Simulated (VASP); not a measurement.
Input:

```xyz
1
Lattice="-2.5132 2.5132 2.5132 2.5132 -2.5132 2.5132 2.5132 2.5132 -2.5132" Properties=species:S:1:pos:R:3 pbc="T T T"
Ba     0.0000     0.0000     0.0000
```

Method: PBE GGA, VASP's PBE PAW potentials (set 64) (plane waves; VASP). Numerical set-up: 480 eV cut-off, 10×10×10 Γ-centred mesh, first-order Methfessel-Paxton smearing of 0.10 eV, potentials Ba_sv.

Energy and stress use the plane-wave basis of the starting cell.

Problem. The ions, cell shape and volume at an external pressure of 15.0 GPa are relaxed. Predict the relaxed structure.

Solution. 
```xyz
1
Lattice="-2.0186 2.0186 2.0186 2.0186 -2.0186 2.0186 2.0186 2.0186 -2.0186" Properties=species:S:1:pos:R:3 pbc="T T T"
Ba     0.0000     0.0000     0.0000
```
Space group Im-3m (229), at a tolerance of 0.03 Å.

Problem. How do energy and volume change from the first to the last step?

Solution. The energy (σ→0) changes by +916.2 meV/atom and the volume by -48.2 %, in 7 ionic steps.

The crystal is elemental Ba held in the bcc structure. This run relaxes it under an external pressure of 15 GPa, where bcc is no longer barium's stable phase: real barium turns to other structures at lower pressure. Symmetry was kept, so distortions that lower it aren't found.
